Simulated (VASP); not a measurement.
Bulk InP (zinc blende), with no vacuum, strained as a (001) film would be: along one in-plane face diagonal of the cubic cell, with the in-plane axis across it held fixed, and the normal axis and ions relaxed with LDA. Gaps from LDA in VASP (PAW), over mesh and path in the film cell's folded zone.

Unless said otherwise, spin-orbit coupling is left out, though it shifts the bands of the heavy elements here.

```csv
strain (%),gap (eV)
-1,0.575
+1,0.532
```

Take the line through the two rows and predict the gap at +2 %.

The slope is -0.021 eV per cent, which gives 0.553 + (-0.021)(+2) = 0.51 eV. The run gave 0.47 eV, -0.04 eV from the line. The line runs across zero strain, where the valence-band top is degenerate. Strain of either sign splits it and pushes one band up, so the gap has a kink there, and a line through rows on both sides doesn't give the slope on the tensile side.

Runs of the series that failed, ran out of time, didn't relax or are held back are left out.

The compound is InP in the zinc blende structure.
